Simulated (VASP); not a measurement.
Calculation: PBE GGA, VASP's PBE PAW potentials (set 64) (plane waves; VASP).

The input files of a VASP run:

INCAR:
```
! general
SYSTEM =Cd31ZnTe32
PREC   =Normal
ENCUT  =400
LREAL  =Auto
LASPH  =.TRUE.
ISYM   =0
NELECT =577.0

! electronic loop
EDIFF  =1E-5
NELM   =100
NELMIN =4
ALGO   =Fast
LMAXMIX=4

! smearing
ISMEAR =0
SIGMA  =0.05

! functional
GGA    =PE

! spin
ISPIN  =2
MAGMOM =64*0.0156
NUPDOWN=1

! ions
IBRION =2
NSW    =60
ISIF   =2
EDIFFG =-0.03

! output
LWAVE  =.FALSE.
LCHARG =.FALSE.
LORBIT =10
```

### POSCAR
```
Cd31ZnTe32
1
   13.2498873621     0.0000000000     0.0000000000
    0.0000000000    13.2498873621    -0.0000000000
   -0.0000000000    -0.0000000000    13.2498873621
Cd Te Zn
31 32 1
Direct
  0.5000000000   0.0000000000   0.0000000000
  0.7500000000   0.2500000000   0.0000000000
  0.7500000000   0.0000000000   0.2500000000
  0.0000000000   0.0000000000   0.0000000000
  0.2500000000   0.2500000000   0.0000000000
  0.5000000000   0.5000000000   0.0000000000
  0.7500000000   0.7500000000   0.0000000000
  0.2500000000   0.0000000000   0.2500000000
  0.5000000000   0.2500000000   0.2500000000
  0.7500000000   0.5000000000   0.2500000000
  0.5000000000   0.0000000000   0.5000000000
  0.7500000000   0.2500000000   0.5000000000
  0.7500000000   0.0000000000   0.7500000000
  0.0000000000   0.5000000000   0.0000000000
  0.2500000000   0.7500000000   0.0000000000
  0.0000000000   0.2500000000   0.2500000000
  0.2500000000   0.5000000000   0.2500000000
  0.5000000000   0.7500000000   0.2500000000
  0.0000000000   0.0000000000   0.5000000000
  0.2500000000   0.2500000000   0.5000000000
  0.7500000000   0.7500000000   0.5000000000
  0.2500000000   0.0000000000   0.7500000000
  0.5000000000   0.2500000000   0.7500000000
  0.7500000000   0.5000000000   0.7500000000
  0.0000000000   0.7500000000   0.2500000000
  0.0000000000   0.5000000000   0.5000000000
  0.2500000000   0.7500000000   0.5000000000
  0.0000000000   0.2500000000   0.7500000000
  0.2500000000   0.5000000000   0.7500000000
  0.5000000000   0.7500000000   0.7500000000
  0.0000000000   0.7500000000   0.7500000000
  0.6250000000   0.1250000000   0.1250000000
  0.8750000000   0.3750000000   0.1250000000
  0.8750000000   0.1250000000   0.3750000000
  0.1250000000   0.1250000000   0.1250000000
  0.3750000000   0.3750000000   0.1250000000
  0.6250000000   0.6250000000   0.1250000000
  0.8750000000   0.8750000000   0.1250000000
  0.3750000000   0.1250000000   0.3750000000
  0.6253600000   0.3786060000   0.3780660000
  0.8750000000   0.6250000000   0.3750000000
  0.6250000000   0.1250000000   0.6250000000
  0.8750000000   0.3750000000   0.6250000000
  0.8750000000   0.1250000000   0.8750000000
  0.1250000000   0.6250000000   0.1250000000
  0.3750000000   0.8750000000   0.1250000000
  0.1250000000   0.3750000000   0.3750000000
  0.3758160000   0.6264730000   0.3753110000
  0.6250000000   0.8750000000   0.3750000000
  0.1250000000   0.1250000000   0.6250000000
  0.3759370000   0.3786140000   0.6262780000
  0.6231640000   0.6218400000   0.6263410000
  0.8750000000   0.8750000000   0.6250000000
  0.3750000000   0.1250000000   0.8750000000
  0.6250000000   0.3750000000   0.8750000000
  0.8750000000   0.6250000000   0.8750000000
  0.1250000000   0.8750000000   0.3750000000
  0.1250000000   0.6250000000   0.6250000000
  0.3750000000   0.8750000000   0.6250000000
  0.1250000000   0.3750000000   0.8750000000
  0.3750000000   0.6250000000   0.8750000000
  0.6250000000   0.8750000000   0.8750000000
  0.1250000000   0.8750000000   0.8750000000
  0.4995900000   0.4978740000   0.5029760000
```

KPOINTS:
```
Regular mesh
0
gamma
1 1 1
0 0 0
```

POTCAR, in this order: Cd Te Zn (PBE.64 set). Program: vasp_gam.

Output of the run:

File OSZICAR:
```
       N       E                     dE             d eps       ncg     rms          rms(c)
DAV:   1     0.483883027223E+04    0.48388E+04   -0.24298E+05  1392   0.128E+03
DAV:   2     0.285723465558E+03   -0.45531E+04   -0.43502E+04  1528   0.354E+02
DAV:   3    -0.144393658349E+03   -0.43012E+03   -0.42411E+03  1564   0.111E+02
DAV:   4    -0.157338719915E+03   -0.12945E+02   -0.12873E+02  1542   0.178E+01
DAV:   5    -0.157674163230E+03   -0.33544E+00   -0.33530E+00  1600   0.278E+00    0.297E+01
RMM:   6    -0.150083117612E+03    0.75910E+01   -0.17974E+01  1384   0.652E+00    0.232E+01
RMM:   7    -0.149604339527E+03    0.47878E+00   -0.78442E+00  1384   0.290E+00    0.868E+00
RMM:   8    -0.149670033628E+03   -0.65694E-01   -0.47215E-01  1384   0.117E+00    0.331E+00
RMM:   9    -0.149624449887E+03    0.45584E-01   -0.69366E-02  1384   0.425E-01    0.177E+00
RMM:  10    -0.149621886790E+03    0.25631E-02   -0.87847E-02  1394   0.304E-01    0.513E-01
RMM:  11    -0.149621424554E+03    0.46224E-03   -0.62650E-03  1390   0.126E-01    0.151E-01
RMM:  12    -0.149621810150E+03   -0.38560E-03   -0.13833E-03  1413   0.542E-02    0.877E-02
RMM:  13    -0.149622053191E+03   -0.24304E-03   -0.45625E-04  1431   0.341E-02    0.396E-02
RMM:  14    -0.149622076185E+03   -0.22994E-04   -0.94905E-05  1042   0.131E-02    0.305E-02
RMM:  15    -0.149622078477E+03   -0.22918E-05   -0.20805E-05   882   0.670E-03
   1 F= -.14962208E+03 E0= -.14962208E+03  d E =-.149622E+03  mag=     1.0000
       N       E                     dE             d eps       ncg     rms          rms(c)
DAV:   1    -0.149672847979E+03   -0.50772E-01   -0.33146E+00  1456   0.276E+00    0.612E-01
RMM:   2    -0.149679844253E+03   -0.69963E-02   -0.80586E-02  1384   0.343E-01    0.172E-01
RMM:   3    -0.149680547825E+03   -0.70357E-03   -0.90027E-03  1385   0.133E-01    0.122E-01
RMM:   4    -0.149680627251E+03   -0.79426E-04   -0.17084E-03  1395   0.554E-02    0.874E-02
RMM:   5    -0.149680638006E+03   -0.10755E-04   -0.26692E-04  1260   0.249E-02    0.338E-02
RMM:   6    -0.149680645021E+03   -0.70154E-05   -0.69469E-05  1051   0.119E-02
   2 F= -.14968065E+03 E0= -.14968065E+03  d E =-.585665E-01  mag=     1.0000
       N       E                     dE             d eps       ncg     rms          rms(c)
DAV:   1    -0.149714691029E+03   -0.34053E-01   -0.15999E+01  1384   0.601E+00    0.145E+00
RMM:   2    -0.149748266881E+03   -0.33576E-01   -0.38847E-01  1384   0.743E-01    0.382E-01
RMM:   3    -0.149751926759E+03   -0.36599E-02   -0.46283E-02  1392   0.288E-01    0.313E-01
RMM:   4    -0.149752057183E+03   -0.13042E-03   -0.55663E-03  1390   0.113E-01    0.203E-01
RMM:   5    -0.149752100348E+03   -0.43165E-04   -0.14603E-03  1387   0.571E-02    0.493E-02
RMM:   6    -0.149752137682E+03   -0.37334E-04   -0.33983E-04  1256   0.252E-02    0.262E-02
RMM:   7    -0.149752135021E+03    0.26607E-05   -0.70662E-05  1031   0.116E-02
   3 F= -.14975214E+03 E0= -.14975214E+03  d E =-.130057E+00  mag=     1.0000
       N       E                     dE             d eps       ncg     rms          rms(c)
DAV:   1    -0.149752675232E+03   -0.53755E-03   -0.24557E+00  1440   0.231E+00    0.561E-01
RMM:   2    -0.149758035102E+03   -0.53599E-02   -0.61727E-02  1384   0.293E-01    0.156E-01
RMM:   3    -0.149758543288E+03   -0.50819E-03   -0.68494E-03  1384   0.115E-01    0.105E-01
RMM:   4    -0.149758604461E+03   -0.61173E-04   -0.13391E-03  1380   0.482E-02    0.800E-02
RMM:   5    -0.149758611830E+03   -0.73691E-05   -0.20056E-04  1191   0.217E-02    0.298E-02
RMM:   6    -0.149758617755E+03   -0.59251E-05   -0.53841E-05  1011   0.105E-02
   4 F= -.14975862E+03 E0= -.14975862E+03  d E =-.136539E+00  mag=     1.0000
       N       E                     dE             d eps       ncg     rms          rms(c)
DAV:   1    -0.149767577241E+03   -0.89654E-02   -0.12375E+01  1456   0.544E+00    0.540E-01
RMM:   2    -0.149773888520E+03   -0.63113E-02   -0.74711E-02  1384   0.479E-01    0.138E-01
RMM:   3    -0.149774775653E+03   -0.88713E-03   -0.10352E-02  1384   0.181E-01    0.112E-01
RMM:   4    -0.149774777164E+03   -0.15111E-05   -0.15754E-03  1392   0.692E-02    0.821E-02
RMM:   5    -0.149774767419E+03    0.97446E-05   -0.45220E-04  1388   0.356E-02    0.234E-02
RMM:   6    -0.149774774147E+03   -0.67277E-05   -0.71713E-05  1113   0.129E-02
   5 F= -.14977477E+03 E0= -.14977477E+03  d E =-.161564E-01  mag=     1.0000
       N       E                     dE             d eps       ncg     rms          rms(c)
DAV:   1    -0.149777178927E+03   -0.24115E-02   -0.67360E+00  1424   0.401E+00    0.393E-01
RMM:   2    -0.149780615661E+03   -0.34367E-02   -0.40569E-02  1384   0.352E-01    0.103E-01
RMM:   3    -0.149781098580E+03   -0.48292E-03   -0.56135E-03  1384   0.133E-01    0.858E-02
RMM:   4    -0.149781097808E+03    0.77218E-06   -0.85330E-04  1392   0.508E-02    0.617E-02
RMM:   5    -0.149781094496E+03    0.33124E-05   -0.24314E-04  1376   0.262E-02    0.174E-02
RMM:   6    -0.149781098690E+03   -0.41947E-05   -0.42625E-05   983   0.968E-03
   6 F= -.14978110E+03 E0= -.14978110E+03  d E =-.224809E-01  mag=     1.0000
       N       E                     dE             d eps       ncg     rms          rms(c)
DAV:   1    -0.149766180883E+03    0.14914E-01   -0.26956E+01  1424   0.804E+00    0.803E-01
RMM:   2    -0.149779936112E+03   -0.13755E-01   -0.16252E-01  1384   0.713E-01    0.210E-01
RMM:   3    -0.149781853591E+03   -0.19175E-02   -0.22446E-02  1384   0.269E-01    0.169E-01
RMM:   4    -0.149781856363E+03   -0.27721E-05   -0.33527E-03  1390   0.103E-01    0.125E-01
RMM:   5    -0.149781834784E+03    0.21579E-04   -0.10566E-03  1387   0.543E-02    0.349E-02
RMM:   6    -0.149781850894E+03   -0.16111E-04   -0.17005E-04  1300   0.196E-02    0.247E-02
RMM:   7    -0.149781851221E+03   -0.32692E-06   -0.48212E-05  1036   0.102E-02
   7 F= -.14978185E+03 E0= -.14978185E+03  d E =-.232335E-01  mag=     1.0000
       N       E                     dE             d eps       ncg     rms          rms(c)
DAV:   1    -0.149779476618E+03    0.23743E-02   -0.68415E+00  1424   0.408E+00    0.401E-01
RMM:   2    -0.149782932830E+03   -0.34562E-02   -0.41082E-02  1384   0.357E-01    0.106E-01
RMM:   3    -0.149783414491E+03   -0.48166E-03   -0.56849E-03  1384   0.135E-01    0.810E-02
RMM:   4    -0.149783415175E+03   -0.68402E-06   -0.85804E-04  1392   0.515E-02    0.604E-02
RMM:   5    -0.149783409378E+03    0.57970E-05   -0.24690E-04  1387   0.262E-02    0.181E-02
RMM:   6    -0.149783413153E+03   -0.37748E-05   -0.38156E-05   977   0.955E-03
   8 F= -.14978341E+03 E0= -.14978341E+03  d E =-.247954E-01  mag=     1.0000
       N       E                     dE             d eps       ncg     rms          rms(c)
DAV:   1    -0.149785655629E+03   -0.22463E-02   -0.34544E+00  1424   0.292E+00    0.406E-01
RMM:   2    -0.149788102801E+03   -0.24472E-02   -0.28739E-02  1384   0.289E-01    0.979E-02
RMM:   3    -0.149788450137E+03   -0.34734E-03   -0.39117E-03  1384   0.111E-01    0.805E-02
RMM:   4    -0.149788466026E+03   -0.15889E-04   -0.59337E-04  1390   0.429E-02    0.551E-02
RMM:   5    -0.149788470189E+03   -0.41626E-05   -0.16675E-04  1362   0.219E-02    0.134E-02
RMM:   6    -0.149788473359E+03   -0.31703E-05   -0.34051E-05   933   0.850E-03
   9 F= -.14978847E+03 E0= -.14978847E+03  d E =-.506021E-02  mag=     1.0000
       N       E                     dE             d eps       ncg     rms          rms(c)
DAV:   1    -0.149788253039E+03    0.21715E-03   -0.18003E+00  1456   0.212E+00    0.291E-01
RMM:   2    -0.149789540807E+03   -0.12878E-02   -0.15063E-02  1384   0.210E-01    0.708E-02
RMM:   3    -0.149789724279E+03   -0.18347E-03   -0.20488E-03  1384   0.804E-02    0.606E-02
RMM:   4    -0.149789732812E+03   -0.85330E-05   -0.31090E-04  1385   0.311E-02    0.408E-02
RMM:   5    -0.149789735727E+03   -0.29155E-05   -0.89887E-05  1251   0.160E-02
  10 F= -.14978974E+03 E0= -.14978974E+03  d E =-.632257E-02  mag=     1.0000
```

OUTCAR:
```
------------------------ aborting loop because EDIFF is reached ----------------------------------------
  FORCE on cell =-STRESS in cart. coord.  units (eV):
  Direction    XX          YY          ZZ          XY          YZ          ZX
  --------------------------------------------------------------------------------------
  Total        6.3699587      6.3805403      6.3353239     -0.0009765     -0.0114793      0.0176231
  in kB        4.3874344      4.3947227      4.3635790     -0.0006726     -0.0079066      0.0121383
  external PRESSURE =       4.3819121 kB  Pullay stress =       0.0000000 kB
  volume of cell :     2326.14
      direct lattice vectors                 reciprocal lattice vectors
    13.249887362  0.000000000  0.000000000     0.075472340  0.000000000  0.000000000
     0.000000000 13.249887362  0.000000000     0.000000000  0.075472340  0.000000000
     0.000000000  0.000000000 13.249887362     0.000000000  0.000000000  0.075472340
  FREE ENERGIE OF THE ION-ELECTRON SYSTEM (eV)
  ---------------------------------------------------
  free  energy   TOTEN  =      -149.7897357272 eV

  energy  without entropy=     -149.7897357271  energy(sigma->0) =     -149.78973573

 total charge

# of ion       s       p       d       tot
------------------------------------------
    1        0.461   0.279   9.531  10.271
    2        0.462   0.283   9.531  10.276
    3        0.462   0.283   9.531  10.276
    4        0.462   0.284   9.531  10.277
    5        0.462   0.283   9.531  10.276
    6        0.461   0.284   9.531  10.276
    7        0.462   0.283   9.531  10.276
    8        0.462   0.283   9.531  10.276
    9        0.461   0.280   9.531  10.272
   10        0.461   0.280   9.531  10.272
   11        0.461   0.285   9.531  10.277
   12        0.461   0.280   9.531  10.272
   13        0.462   0.283   9.531  10.276
   14        0.461   0.279   9.531  10.272
   15        0.462   0.283   9.531  10.276
   16        0.462   0.283   9.531  10.276
   17        0.461   0.280   9.531  10.272
   18        0.461   0.280   9.531  10.271
   19        0.461   0.279   9.531  10.271
   20        0.461   0.280   9.531  10.271
   21        0.461   0.280   9.531  10.271
   22        0.462   0.283   9.531  10.276
   23        0.461   0.280   9.531  10.272
   24        0.461   0.280   9.531  10.272
   25        0.462   0.283   9.531  10.276
   26        0.461   0.284   9.531  10.276
   27        0.461   0.280   9.531  10.272
   28        0.462   0.283   9.531  10.276
   29        0.461   0.280   9.531  10.272
   30        0.461   0.280   9.531  10.272
   31        0.462   0.283   9.531  10.276
   32        1.353   2.043   0.017   3.413
   33        1.353   2.043   0.016   3.412
   34        1.353   2.043   0.016   3.412
   35        1.353   2.045   0.017   3.415
   36        1.353   2.045   0.017   3.415
   37        1.353   2.045   0.017   3.414
   38        1.353   2.046   0.017   3.415
   39        1.353   2.045   0.017   3.415
   40        1.353   2.039   0.017   3.409
   41        1.353   2.045   0.017   3.414
   42        1.353   2.045   0.017   3.414
   43        1.353   2.045   0.017   3.414
   44        1.353   2.046   0.017   3.415
   45        1.353   2.043   0.017   3.413
   46        1.353   2.043   0.016   3.412
   47        1.353   2.045   0.017   3.415
   48        1.353   2.039   0.017   3.409
   49        1.353   2.045   0.017   3.414
   50        1.353   2.043   0.017   3.413
   51        1.353   2.039   0.017   3.409
   52        1.353   2.039   0.017   3.409
   53        1.353   2.043   0.017   3.413
   54        1.353   2.043   0.017   3.413
   55        1.353   2.045   0.017   3.414
   56        1.353   2.043   0.017   3.413
   57        1.353   2.043   0.016   3.412
   58        1.353   2.045   0.017   3.414
   59        1.353   2.045   0.017   3.414
   60        1.353   2.043   0.017   3.413
   61        1.353   2.045   0.017   3.414
   62        1.353   2.043   0.017   3.413
   63        1.353   2.046   0.017   3.415
   64        0.540   0.362   9.760  10.662
--------------------------------------------------
tot         58.138  74.486 305.748 438.372

 magnetization (x)

# of ion       s       p       d       tot
------------------------------------------
    1        0.012   0.001  -0.000   0.012
    2        0.011   0.000  -0.000   0.011
    3        0.011   0.000  -0.000   0.011
    4        0.010   0.000  -0.000   0.010
    5        0.011   0.000  -0.000   0.011
    6        0.010   0.000  -0.000   0.010
    7        0.011   0.000  -0.000   0.011
    8        0.011   0.000  -0.000   0.011
    9        0.011   0.000  -0.000   0.011
   10        0.011   0.000  -0.000   0.011
   11        0.010   0.000  -0.000   0.010
   12        0.011   0.000  -0.000   0.011
   13        0.011   0.000  -0.000   0.011
   14        0.012   0.001  -0.000   0.012
   15        0.011   0.000  -0.000   0.011
   16        0.011   0.000  -0.000   0.011
   17        0.011   0.000  -0.000   0.011
...
```
(Selected blocks of OUTCAR.)

CONTCAR:
```
Cd31ZnTe32
   1.00000000000000
    13.2498873621000008    0.0000000000000000    0.0000000000000000
     0.0000000000000000   13.2498873621000008    0.0000000000000000
     0.0000000000000000    0.0000000000000000   13.2498873621000008
  Cd              Te              Zn
    31    32     1
Direct
     0.5000576494832808    0.0001063350261866    0.0000403519898986
     0.7499433938014530    0.2499255052936637    0.0001077586149375
     0.7499180970210010    0.9999173222788839    0.2501133476208439
     0.9999841029244839    0.9999885848174928    0.0000225311084992
     0.2502240901532679    0.2501163268270190    0.0002997125951377
     0.4998815177616682    0.4998949753790869    0.0001725320381278
     0.7499441354138993    0.7500014537268098    0.0001045171128725
     0.2500936365608577    0.0002711344926891    0.2501355831014339
     0.5012065863503218    0.2522015695874571    0.2522996851734439
     0.7481785328682142    0.4993481204406427    0.2520001573566653
     0.4999360037672846    0.0000238457008827    0.4999723358212575
     0.7480955563901061    0.2519750966477258    0.4991839414552087
     0.7499781488013424    0.0000852341886638    0.7499579373202812
     0.9999501133055785    0.5000845914004837    0.0001739073369990
     0.2499344917406795    0.7500347416110951    0.0000863283304658
     0.0001899426298863    0.2501561014579790    0.2501749992410455
     0.2520292516049858    0.5010727152602298    0.2520231616565070
     0.4991637191687679    0.7482774106146889    0.2519382730072087
     0.9999032404016615    0.0000255041610609    0.5001189872007712
     0.2519445758770362    0.2518869040316986    0.5009444830036112
     0.7478943322919878    0.7479354448811109    0.5012448249337959
     0.2500493232780995    0.9999445844855805    0.7499807818250230
     0.4991924448069332    0.2518699763504961    0.7482465774626245
     0.7483365110420608    0.5006960253353737    0.7484987018885433
     0.9998889469502298    0.7499708237709156    0.2501205652576012
     0.0000408046097759    0.4999502628974472    0.4998985425182629
     0.2519008650326084    0.7482245279401351    0.4990352008726147
     0.9999737128006218    0.2499728910210673    0.7499595589336325
     0.2513895660304120    0.4995090191515069    0.7486698141007431
     0.5008545568987619    0.7482038692969760    0.7482945895657167
     0.9999955003674439    0.7501109099859781    0.7499582322369668
     0.6246667752735164    0.1258483622334353    0.1260126448347157
     0.8742558040913205    0.3752877302855553    0.1258410125243140
     0.8742446933937130    0.1257905329473291    0.3752943346345743
     0.1250613870277511    0.1250469076025068    0.1250855414913100
     0.3751617641824554    0.3750728547757754    0.1255354431099992
     0.6248577762075861    0.6249243619949019    0.1252708970134396
     0.8749605542431478    0.8750099251483465    0.1250481726028492
     0.3752107996835226    0.1254247608529662    0.3751506323913975
     0.6187519414183892    0.3818734194583288    0.3818100224626519
     0.8747997630396187    0.6250617993696121    0.3751940639285081
     0.6248559648133271    0.1253034994073762    0.6248443861453079
     0.8748630966829641    0.3750119359973582    0.6249507629074542
     0.8749803143798324    0.1249741697899511    0.8749724735212671
     0.1257279733288335    0.6247943812613813    0.1258420073170269
     0.3752305757331830    0.8744332562557019    0.1258052755338279
     0.1254258113342013    0.3751185888499048    0.3751100698096468
     0.3815988686864152    0.6186872778095626    0.3815634899118276
     0.6249668260384190    0.8747799864931796    0.3751900388432888
     0.1257083260257160    0.1256325964304747    0.6247748168743122
     0.3809039323945723    0.3814147089310058    0.6193634998870856
     0.6187244067119959    0.6184327158457711    0.6193994625166788
     0.8741316834308035    0.8742516214342768    0.6247721417036121
     0.3752213327791530    0.1257350376364968    0.8743646756563868
     0.6249692305337378    0.3749504580113455    0.8749871804225600
     0.8744246478110751    0.6248244241190222    0.8744291464798648
     0.1257235364118695    0.8744382257594954    0.3752433126223959
     0.1251641295362706    0.6250457742598029    0.6248125085284749
     0.3750761179567671    0.8748135034733699    0.6249203869502168
     0.1255983598054892    0.3751657502389592    0.8745116802908017
     0.3750521894798600    0.6250801862104004    0.8750219036028691
     0.6247748115796012    0.8744121078726492    0.8743934648503380
     0.1249991212040677    0.8750303355096707    0.8749626965552496
     0.4997011346461147    0.4999539956730544    0.5007159333950001
```

The cell is charged, with a uniform compensating background. The supercell is sampled at Γ alone, which is coarse: total energies, pressure and levels can be off, energies of defects by several tenths of an eV.

The cell is a supercell with a defect, built from CdTe (zinc blende): Zn_Cd, charge -1. Zn has the same valence as Cd, and the extra electron isn't bound at the defect: it sits at the bottom of the host's conduction band, with its moment spread over the whole cell: almost evenly among the Cd atoms, and about half as much on each Te atom.
